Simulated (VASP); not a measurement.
A convergence study with VASP on HfC (rock salt): a few settings are varied, all else stays as given below, so the limit is that of these other settings. The cell's lengths are 1 % over those of the tabulated start and one atom is moved, so it is off equilibrium.

```yaml
crystal:
  lattice:
    - [0.00000, 2.34320, 2.34320]
    - [2.34320, 0.00000, 2.34320]
    - [2.34320, 2.34320, 0.00000]
  atoms:
    - { symbol: Hf, position: [0.00000, 0.00000, 0.00000] }
    - { symbol: C, position: [0.48707, 0.51293, 0.51293] }
```

The numbers are results of PBE GGA, VASP's PBE PAW potentials (set 64) (plane waves; VASP), not measurements. The last row used: ADDGRID = .TRUE., 600 eV cut-off, 15×15×15 Γ-centred mesh, first-order Methfessel-Paxton smearing of 0.10 eV, potentials Hf_pv C.

Unless said otherwise, spin-orbit coupling is left out, though it shifts the bands of the heavy elements here.

| setting | E (eV/atom) | pressure (GPa) | largest force (eV/Å) | plane waves |
|---|---|---|---|---|
| ADDGRID = unset, ENCUT = 300, PREC = Low | … | … | … | 318 |
| ADDGRID = unset, ENCUT = 300, PREC = Normal | -10.5148 | -12.08 | 0.377 | 318 |
| ADDGRID = .TRUE., ENCUT = 300, PREC = Normal | -10.5148 | -12.07 | 0.377 | 318 |
| ADDGRID = .TRUE., ENCUT = 300, PREC = Accurate | -10.5152 | -11.97 | 0.377 | 318 |
| ADDGRID = unset, ENCUT = 400, PREC = Low | -10.5138 | -6.31 | 0.393 | 489 |
| ADDGRID = unset, ENCUT = 400, PREC = Normal | -10.5137 | -6.31 | 0.392 | 489 |
| ADDGRID = .TRUE., ENCUT = 400, PREC = Normal | -10.5137 | -6.31 | 0.392 | 489 |
| ADDGRID = .TRUE., ENCUT = 400, PREC = Accurate | -10.5131 | -6.34 | 0.392 | 489 |
| ADDGRID = unset, ENCUT = 500, PREC = Low | -10.5107 | -5.45 | 0.393 | 666 |
| ADDGRID = unset, ENCUT = 500, PREC = Normal | -10.5106 | -5.46 | 0.392 | 666 |
| ADDGRID = .TRUE., ENCUT = 500, PREC = Normal | -10.5106 | -5.46 | 0.392 | 666 |
| ADDGRID = .TRUE., ENCUT = 500, PREC = Accurate | -10.5105 | -5.46 | 0.392 | 666 |
| ADDGRID = unset, ENCUT = 600, PREC = Low | … | … | 0.393 | 882 |
| ADDGRID = unset, ENCUT = 600, PREC = Normal | -10.5110 | -5.54 | 0.392 | 882 |
| ADDGRID = .TRUE., ENCUT = 600, PREC = Normal | -10.5110 | -5.54 | 0.392 | 882 |
| ADDGRID = .TRUE., ENCUT = 600, PREC = Accurate | -10.5110 | -5.54 | 0.392 | 882 |

What belongs in the gaps?

- ADDGRID = unset, ENCUT = 300, PREC = Low, E (eV/atom): -10.5149
- ADDGRID = unset, ENCUT = 300, PREC = Low, pressure (GPa): -12.06
- ADDGRID = unset, ENCUT = 300, PREC = Low, largest force (eV/Å): 0.378
- ADDGRID = unset, ENCUT = 600, PREC = Low, E (eV/atom): -10.5111
- ADDGRID = unset, ENCUT = 600, PREC = Low, pressure (GPa): -5.53

Left out are rungs that failed or repeat a setting and relaxations that didn't move; long series are thinned to 24 rows.

The compound is HfC in the rock salt structure. The cell was not relaxed at this level, it is distorted from the ideal structure.
